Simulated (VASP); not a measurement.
# SrY4 in VASP: a series of runs

The runs below take SrY4 through single point, with PBE.

Program: VASP 6.6.1. These are calculated values, not measurements. Logs are shortened: lines on timing, memory, paths and dates and some standing lists are left out, and cuts for length are marked.

## (1) The cell of the first run

The cell holds a disordered packing, 20 atoms: a = 8.885 Å, b = 9.605 Å, c = 8.895 Å, α = 86.75°, β = 90.58°, γ = 88.76°.

## (2) Single point, PBE

Contents of INCAR:

```
ALGO = Normal ; EDIFF = 1E-7
ENCUT = 520 ; GGA = PE
ISIF = 2 ; ISMEAR = -1
ISYM = 0 ; LASPH = T
LCHARG = T ; LELF = T
LREAL = Auto ; LVHAR = T
LWAVE = F ; NBANDS = 124
NELM = 60 ; PREC = Accurate
SIGMA = 0.0827
```

Contents of KPOINTS:

```
Automatic mesh
0
Gamma
  1 1 1
  0.25 0.25 0.25
```

Contents of POSCAR:

```
SrY4
1.0
    8.8840720000      0.1002130000     -0.0465070000
    0.1002130000      9.6010150000      0.2621380000
   -0.0465070000      0.2621380000      8.8911790000
Y Sr
16 4
Direct
    0.0442968039      0.9696998232      0.2173333749
    0.5787769220      0.5471392698      0.9180191046
    0.8860292499      0.3257354682      0.6749431001
    0.7721851707      0.1180541120      0.0086698903
    0.9322998091      0.6792763595      0.4897531948
    0.7928479046      0.1348142104      0.4101964486
    0.7000974804      0.8561830665      0.7544906381
    0.9777817036      0.6059003388      0.9941760469
    0.4469948856      0.2562307660      0.1520072389
    0.3537947628      0.5891685377      0.2220631787
    0.1238914235      0.3136355775      0.3895260702
    0.7101369645      0.8103178279      0.2125766723
    0.0758393006      0.2822553341      0.9864850555
    0.0904215785      0.0347029704      0.7034533068
    0.6051069404      0.5720159712      0.5666042249
    0.7483847052      0.4374784904      0.2718437443
    0.3672916880      0.8920339449      0.4298320437
    0.2455702373      0.5881075600      0.7251530304
    0.4570024753      0.2290819096      0.6616612646
    0.4148803380      0.9172584559      0.9935926993
```

Potentials or basis: VASP PAW PBE potentials, release 64 (Y_sv, Sr_sv).

Started as:

```bash
> cat potpaw_PBE.64/Y_sv/POTCAR potpaw_PBE.64/Sr_sv/POTCAR > POTCAR
> mpirun -np 1 vasp_std > vasp.out
```

OUTCAR:

```text
EDIFF = 1E-7
   ENCUT = 520
   GGA = PE
   ISIF = 2
   ISMEAR = -1
   ISYM = 0
   LASPH = T
   LREAL = Auto
   NELM = 60
   PREC = Accurate

 ion  position               nearest neighbor table
   1  0.044  0.970  0.217-   6 3.27   4 3.28  12 3.37  17 3.46  13 3.56   5 3.75  11 3.80  20 3.90
                             8 4.17
   2  0.579  0.547  0.918-  15 3.13  18 3.41  10 3.42   7 3.43  16 3.57   9 3.61   8 3.66  20 3.91
                            12 3.93  19 4.07   3 4.13
   3  0.886  0.326  0.675-   6 3.18  13 3.23  14 3.30  11 3.33  15 3.49   4 3.65   5 3.72  16 3.86
                            19 3.94   8 4.11   2 4.13  18 4.15
   4  0.772  0.118  0.009-  13 3.16   1 3.28  12 3.44   9 3.44   7 3.54   6 3.59   3 3.65  20 3.76
                            16 3.97  14 4.04  19 4.22
   5  0.932  0.679  0.490-  15 3.17  12 3.32  16 3.53  18 3.53   7 3.62   3 3.72   1 3.75  11 4.02
                            14 4.26  17 4.43
   6  0.793  0.135  0.410-  16 3.11   3 3.18   1 3.27  11 3.44   4 3.59  12 3.75  14 3.77  19 3.87
                             9 3.93   7 4.05  17 4.48
   7  0.700  0.856  0.754-  20 3.39  15 3.40   2 3.43   4 3.54   5 3.62  14 3.92   8 3.93   6 4.05
                            12 4.07  17 4.11  19 4.18
   8  0.978  0.606  0.994-  13 3.21  18 3.40  16 3.56   2 3.66  12 3.69  10 3.89   7 3.93   3 4.11
                             1 4.17
   9  0.447  0.256  0.152-  10 3.38  16 3.42   4 3.44  13 3.60   2 3.61  11 3.63  20 3.64   6 3.93
                            17 4.24  19 4.39  19 4.53
  10  0.354  0.589  0.222-   9 3.38   2 3.42  17 3.54  11 3.64  20 3.70  15 3.77  16 3.78  12 3.85
                             8 3.89  18 4.51  18 4.59
  11  0.124  0.314  0.390-   3 3.33   6 3.44   9 3.63  13 3.64  10 3.64  16 3.64  14 3.78   1 3.80
                            19 3.85   5 4.02  18 4.24  17 4.54
  12  0.710  0.810  0.213-   5 3.32  20 3.36   1 3.37   4 3.44  16 3.60   8 3.69  17 3.72   6 3.75
                            10 3.85  15 3.92   2 3.93   7 4.07
  13  0.076  0.282  0.986-   4 3.16   8 3.21   3 3.23   1 3.56  14 3.56   9 3.60  11 3.64  18 3.97
                            16 4.19  19 4.51  20 4.57
  14  0.090  0.035  0.703-   3 3.30  13 3.56   6 3.77  17 3.77  11 3.78  19 3.80   7 3.92  20 3.95
                             4 4.04   5 4.26  18 4.47
  15  0.605  0.572  0.567-   2 3.13   5 3.17  16 3.25   7 3.40   3 3.49  18 3.51  19 3.63  10 3.77
                            17 3.83  12 3.92
  16  0.748  0.437  0.272-   6 3.11  15 3.25   9 3.42   5 3.53   8 3.56   2 3.57  12 3.60  11 3.64
                            10 3.78   3 3.86   4 3.97  13 4.19  19 4.73
  17  0.367  0.892  0.430-   1 3.46  10 3.54  12 3.72  14 3.77  15 3.83  20 3.90  18 3.99  19 4.03
                             7 4.11   9 4.24   5 4.43   6 4.48  11 4.54  20 5.05
  18  0.246  0.588  0.725-   8 3.40   2 3.41  15 3.51   5 3.53  19 3.96  13 3.97  17 3.99   3 4.15
                            11 4.24  20 4.35  14 4.47  10 4.51  10 4.59
  19  0.457  0.229  0.662-  15 3.63  14 3.80  11 3.85   6 3.87   3 3.94  18 3.96  17 4.03   2 4.07
                            20 4.11   7 4.18   4 4.22   9 4.39  13 4.51   9 4.53  16 4.73
[... 129 lines left out ...]
   IALGO  =     38    algorithm
   IMIX   =      4    mixing-type and parameters
     AMIX     =   0.40;   BMIX     =  1.00
     AMIX_MAG =   1.60;   BMIX_MAG =  1.00
  volume/ion in A,a.u.               =      37.88       255.65
  Fermi-wavevector in a.u.,A,eV,Ry     =   1.077460  2.036105 15.795286  1.160921
  Thomas-Fermi vector in A             =   2.213373
   LORBIT       =      0    0 simple, 1 ext, 2 COOP (PROOUT), +10 PAW based schemes
   GGA     = PE    functional components
   LHFCALC =     F    Hartree Fock is set to
   AEXX    =    0.0000 exact exchange contribution
   IVDW    =     0    specifies the selected vdW correction
   LEPSILON=     F    determine dielectric tensor
   LRPA    =     F    only Hartree local field effects (RPA)
 non-spin polarized calculation
  energy-cutoff  :      520.00
  volume of cell :      757.66
 maximum number of plane-waves:     20419
 NGX is ok and might be reduce to    70
   NGX = 33   NGY = 35   NGZ = 33

 number of electron     216.0000001 magnetization

 Free energy of the ion-electron system (eV)
  ---------------------------------------------------
  ext. energy  EPLUGINS =         0.00000000
  ---------------------------------------------------
  free energy    TOTEN  =      -102.92250775 eV

  energy without entropy =     -102.07846662  energy(sigma->0) =     -102.50048718

 E-fermi :   2.3841     XC(G=0):  -8.7632

 val. band max:        2.3817025684   @ k =   0.2500   0.2500   0.2500
 cond. band min:       2.4609233403   @ k =   0.2500   0.2500   0.2500
 fundamental gap:      0.0792207719
 Fermi energy:         2.3841313706

 k-point     1 :       0.2500    0.2500    0.2500
  band No.  band energies     occupation
      1     -40.9847      2.00000
      2     -40.8940      2.00000
      3     -40.8235      2.00000
      4     -40.7250      2.00000
      5     -40.6510      2.00000
      6     -40.6357      2.00000
[... 112 lines left out ...]
    119       3.0081      0.00106
    120       3.0682      0.00051
 [bands above 120 left out]

------------------------ aborting loop because EDIFF is reached ----------------------------------------

  FORCE on cell =-STRESS in cart. coord.  units (eV):
  Direction    XX          YY          ZZ          XY          YZ          ZX
  --------------------------------------------------------------------------------------
  -------------------------------------------------------------------------------------
  Total        5.7193914     -3.4359166     -5.9475001     -0.0303264     -0.6097488     -0.5083446
  in kB       12.0944480     -7.2657232    -12.5768154     -0.0641293     -1.2893986     -1.0749652
  external PRESSURE =      -2.5826969 kB  Pullay stress =       0.0000000 kB

 VOLUME and BASIS-vectors are now :
 -----------------------------------------------------------------------------
  energy-cutoff  :      520.00
  volume of cell :      757.66
      direct lattice vectors                 reciprocal lattice vectors
     8.884072000  0.100213000 -0.046507000     0.112577710 -0.001192095  0.000624006
     0.100213000  9.601015000  0.262138000    -0.001192095  0.104252188 -0.003079895
    -0.046507000  0.262138000  8.891179000     0.000624006 -0.003079895  0.112565092

 POSITION                                       TOTAL-FORCE (eV/Angst)
 -----------------------------------------------------------------------------------
      0.48061      9.37151      2.18448         0.646020     -0.248681     -0.358976
      5.15403      5.55174      8.27878         0.864658     -0.479596      0.853488
      7.87280      3.39311      6.04522        -0.376635      1.047696      0.631204
      6.87158      1.21310      0.07212        -0.350495      0.460918     -0.331287
      8.32791      6.74355      4.48919         0.834702      0.235616     -0.035051
      7.03815      1.48133      3.64560        -0.496235     -1.451844     -0.032248
[... 12 lines left out ...]
      4.05223      2.41866      5.92175         0.148632      0.118192      0.190015
      3.73154      9.10865      9.05536        -1.075311      0.070816     -0.300261
 -----------------------------------------------------------------------------------
    total drift:                               -0.000151      0.000196     -0.000396

  FREE ENERGIE OF THE ION-ELECTRON SYSTEM (eV)
  ---------------------------------------------------
  free  energy   TOTEN  =      -102.9225077510 eV

  energy  without entropy=     -102.0784666168  energy(sigma->0) =     -102.50048718
```

OSZICAR:

```text
N       E                     dE             d eps       ncg     rms          rms(c)
DAV:   1     0.156474920705E+04    0.15647E+04   -0.10482E+05   248   0.163E+03
DAV:   2     0.767394110588E+02   -0.14880E+04   -0.14555E+04   256   0.436E+02
DAV:   3    -0.757959861288E+02   -0.15254E+03   -0.14678E+03   368   0.859E+01
[... 22 lines left out ...]
DAV:  26    -0.102922507201E+03   -0.25273E-06   -0.25151E-06   160   0.109E-04    0.661E-05
DAV:  27    -0.102922507401E+03   -0.20003E-06   -0.19803E-06   160   0.812E-05    0.552E-05
DAV:  28    -0.102922507553E+03   -0.15266E-06   -0.15030E-06   160   0.654E-05    0.343E-05
DAV:  29    -0.102922507666E+03   -0.11244E-06   -0.11379E-06   160   0.520E-05    0.208E-05
DAV:  30    -0.102922507751E+03   -0.85136E-07   -0.84429E-07   160   0.416E-05
   1 F= -.10292251E+03 E0= -.10250049E+03  d E =-.844041E+00
```

It took 13 min on 1 thread of Intel Xeon 8259CL, shared host; peak memory 0.73 GiB.

What came out:

- Free energy: -102.9225 eV
- Pressure: -0.3 GPa
- Largest force: 1.535 eV/Å

Forces in eV/Å, atoms in the order of the input:
```
Y    0.646 -0.249 -0.359
Y    0.865 -0.480  0.853
Y   -0.377  1.048  0.631
Y   -0.350  0.461 -0.331
Y    0.835  0.236 -0.035
Y   -0.496 -1.452 -0.032
Y    0.842  0.153 -0.395
Y   -0.625  0.949  0.257
Y   -0.351 -0.167  0.312
Y   -0.511 -0.311  0.162
Y    0.235 -0.037 -0.305
Y   -0.195 -0.578  0.109
Y    1.139  0.053  0.556
Y   -0.780 -0.618 -0.013
Y   -0.483  0.039 -0.937
Y    0.363  0.467 -0.777
Sr   0.309  0.318  0.598
Sr  -0.138 -0.021 -0.185
Sr   0.149  0.118  0.190
Sr  -1.075  0.071 -0.300
```

Levels at points of the mesh, in eV from the Fermi level:
```csv
k point,band 107,band 108,band 109,band 110,band 111,band 112
"(0.25, 0.25, 0.25)",-0.10,-0.02,0.00,0.08,0.12,0.19
```

Caveat: the k points lie up to 0.71 Å⁻¹ apart; the atoms stand as in a frame of molecular dynamics.

## (3) Single point, PBE

Contents of INCAR:

```
SYSTEM = SrY4
ALGO = Normal
EDIFF = 1E-6
ENCUT = 520
GGA = PE
ISIF = 2
ISMEAR = -1
ISYM = 0
LASPH = .True.
LCHARG = .False.
LREAL = Auto
LWAVE = .False.
NBANDS = 124
NELM = 80
PREC = Accurate
SIGMA = 0.0827
```

KPOINTS is that of step 2.

Contents of POSCAR:

```
SrY4
1.0
    8.8840720000      0.1002130000     -0.0465070000
    0.1002130000      9.6010150000      0.2621380000
   -0.0465070000      0.2621380000      8.8911790000
Y Sr
16 4
Direct
    0.0439590310      0.9770099213      0.2020188747
    0.5792339495      0.5545568393      0.9266329035
    0.8761520672      0.3472511458      0.7022626002
    0.7812921345      0.1237323007      0.0201294581
    0.9432924650      0.6799386181      0.4991262636
    0.7735622612      0.1215437472      0.4267548573
    0.6994270673      0.8401190619      0.7557416316
    0.9606900290      0.6118763454      0.9835369156
    0.4208651728      0.2312510670      0.1460180348
    0.3514723735      0.5802632394      0.2266280862
    0.0991003010      0.3263262369      0.4082039458
    0.6985473489      0.7994122935      0.2245994600
    0.0642789463      0.2785102268      0.9739852619
    0.0713858155      0.0301404631      0.6912548920
    0.6199721359      0.5754354733      0.5527169726
    0.7723320449      0.4387327679      0.2819408220
    0.3776758913      0.8992240336      0.4335637358
    0.2431839045      0.5798584383      0.7280983571
    0.4638450588      0.2318306433      0.6552205755
    0.4092988366      0.9196303827      0.9821156667
```

Potentials or basis: VASP PAW PBE potentials, release 64 (Y_sv, Sr_sv).

Started as:

```bash
> cat potpaw_PBE.64/Y_sv/POTCAR potpaw_PBE.64/Sr_sv/POTCAR > POTCAR
> mpirun -np 1 vasp_std > vasp.out
```

Run time: 8.9 min. Hardware: 1 thread of Intel Xeon 8259CL, shared host; peak memory 0.73 GiB.

It converged, with:

* Free energy: -103.0176 eV
* Pressure: -0.3 GPa
* Largest force: 2.087 eV/Å

Forces in eV/Å, atoms in the order of the input:
```
Y    0.715 -0.276  0.194
Y    0.511 -0.849  0.654
Y   -0.623  0.414 -0.230
Y   -1.457 -0.011 -0.469
Y    0.850  0.613 -0.149
Y    0.008 -0.982 -0.069
Y    0.982  0.773 -0.274
Y   -0.273  0.835  0.252
Y    0.261  0.551  0.541
Y   -0.590 -0.327  0.221
Y    0.796 -0.454 -0.410
Y    0.257 -0.303 -0.228
Y    1.829  0.381  0.930
Y   -0.666 -0.327  0.194
Y   -1.176 -0.083 -0.253
Y   -0.502 -0.011 -1.244
Sr  -0.113  0.079  0.427
Sr   0.279  0.025 -0.135
Sr  -0.213  0.152  0.339
Sr  -0.873 -0.201 -0.291
```

Stress tensor (GPa, compression positive):
```
 1.54 -0.09 -0.04
-0.09 -0.89 -0.26
-0.04 -0.26 -1.43
```

Levels at points of the mesh, in eV from the Fermi level:
```tsv
k point	band 104	band 105	band 106	band 107	band 108	band 109	band 110	band 111	band 112	band 113
(0.25, 0.25, 0.25)	-0.26	-0.20	-0.11	-0.09	-0.02	0.01	0.10	0.13	0.21	0.24
```

Caveat: the k points lie up to 0.71 Å⁻¹ apart; the atoms stand as in a frame of molecular dynamics.

## (4) Single point, PBE

Contents of INCAR:

```
SYSTEM = SrY4
PREC = Accurate ; ENCUT = 520
EDIFF = 1E-6 ; ISMEAR = -1
SIGMA = 0.05 ; LREAL = Auto
LASPH = .True. ; NELM = 80
ALGO = Normal ; ISIF = 2
LWAVE = .False. ; LCHARG = .False.
GGA = PE ; ISYM = 0
NBANDS = 124
```

KPOINTS is that of step 3.

Contents of POSCAR:

```
SrY4
1.0
    8.8840720000      0.1002130000     -0.0465070000
    0.1002130000      9.6010150000      0.2621380000
   -0.0465070000      0.2621380000      8.8911790000
Y Sr
16 4
Direct
    0.0612585576      0.9794956412      0.1908450975
    0.5883728727      0.5429834354      0.9570809299
    0.8677677659      0.3556842434      0.7047647921
    0.7540831745      0.1393360239      0.0009567775
    0.9565230689      0.6732685638      0.5042053190
    0.7695939315      0.1143235415      0.4250457628
    0.7236553280      0.8504943897      0.7398161864
    0.9800416294      0.6098995080      0.9928883401
    0.4182290283      0.2449527595      0.1463919634
    0.3351693534      0.5880590596      0.2327355118
    0.1128616554      0.3107375217      0.4087129215
    0.7063200512      0.7860945612      0.2073254369
    0.0957038576      0.2940386557      0.9785291910
    0.0485255872      0.0361125449      0.7055444851
    0.5887452394      0.5851971812      0.5373053851
    0.7749943179      0.4437792584      0.2643423615
    0.3943365130      0.8875379103      0.4402092226
    0.2489584232      0.5772359332      0.7236351710
    0.4754237937      0.2284662649      0.6700604998
    0.3928393613      0.9189461576      0.9843576507
```

Started as:

```bash
> cat potpaw_PBE.64/Y_sv/POTCAR potpaw_PBE.64/Sr_sv/POTCAR > POTCAR
> mpirun -np 1 vasp_std > vasp.out
```

Run time: 8.4 min. Hardware: 1 thread of Intel Xeon 8259CL, shared host; peak memory 0.73 GiB.

The run converged. Its results:

| Item | Value |
| --- | --- |
| Free energy | -104.1482 eV |
| Pressure | -0.8 GPa |
| Largest force | 1.256 eV/Å |

Forces on the atoms (eV/Å):
```
Y   -0.355 -0.017  0.127
Y    0.480 -0.173 -0.690
Y   -0.184  0.498 -0.337
Y    0.264  0.004  0.215
Y   -0.077  0.378 -0.597
Y    0.215 -0.512 -0.412
Y   -0.024 -0.094  0.408
Y   -0.512  1.147 -0.008
Y    0.473  0.112  0.814
Y   -0.769 -0.414  0.193
Y    0.288 -0.195 -0.359
Y    0.453  0.175  0.154
Y    0.259 -0.235  0.489
Y   -0.128 -0.174  0.170
Y    0.402 -0.438  0.000
Y    0.020 -0.560 -0.229
Sr  -0.455  0.827  0.320
Sr   0.295 -0.064  0.156
Sr  -0.471  0.034  0.192
Sr  -0.175 -0.300 -0.606
```

Stress tensor (GPa, compression positive):
```
 0.49 -0.31  0.04
-0.31 -1.18 -0.22
 0.04 -0.22 -1.79
```

Levels at points of the mesh, in eV from the Fermi level:
```
           k point  band 106  band 107  band 108  band 109  band 110  band 111
(0.25, 0.25, 0.25)     -0.13     -0.11     -0.04      0.04      0.09      0.13
```

Caveat: the k points lie up to 0.71 Å⁻¹ apart; the atoms stand as in a frame of molecular dynamics.

## (5) The runs side by side

| cell | smearing | pressure (GPa) | largest force (eV/Å) |
| --- | --- | --- | --- |
| as given, atomic positions A | fermi-dirac 0.0827 eV | -0.3 | 1.53 |
| as given, atomic positions B | fermi-dirac 0.0827 eV | -0.3 | 2.09 |
| as given, atomic positions C | fermi-dirac 0.05 eV | -0.8 | 1.26 |

Alike in all rows: task single point; level PBE; potentials or basis VASP PAW PBE potentials, release 64 (Y_sv, Sr_sv); no spin polarisation; k mesh 1 × 1 × 1, shifted; cutoff (eV) 520.

Caveats: all runs use coarse meshes; the atoms stand as in a frame of molecular dynamics.

Absolute energies hang on the potentials; compare differences alone.
